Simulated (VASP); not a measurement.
Given:

```xyz
2
Lattice="0.0000 2.2477 2.2477 2.2477 0.0000 2.2477 2.2477 2.2477 0.0000" Properties=species:S:1:pos:R:3 pbc="T T T"
Ga     0.0000     0.0000     0.0000
N      1.1988     1.1238     1.1238
```

Method: PBEsol GGA, VASP's PBE PAW potentials (set 64) (plane waves; VASP). Run with 600 eV cut-off, 10×10×10 Γ-centred mesh, Gaussian smearing of 0.050 eV, potentials Ga_d N.

Which forces act on the atoms, in eV/Å?

```csv
atom,Fx,Fy,Fz
Ga1,0.912,0.000,0.000
N2,-0.912,0.000,0.000
```

Give the stress tensor in GPa (positive for a compressed cell).

```
 0.00   0.00   0.00
 0.00   0.76  -4.40
 0.00  -4.40   0.76
```
The pressure is its mean diagonal, 0.50 GPa.

The compound is GaN in the zinc blende structure, a metastable form; wurtzite is the usual one. This cell was strained or had an atom moved on purpose.
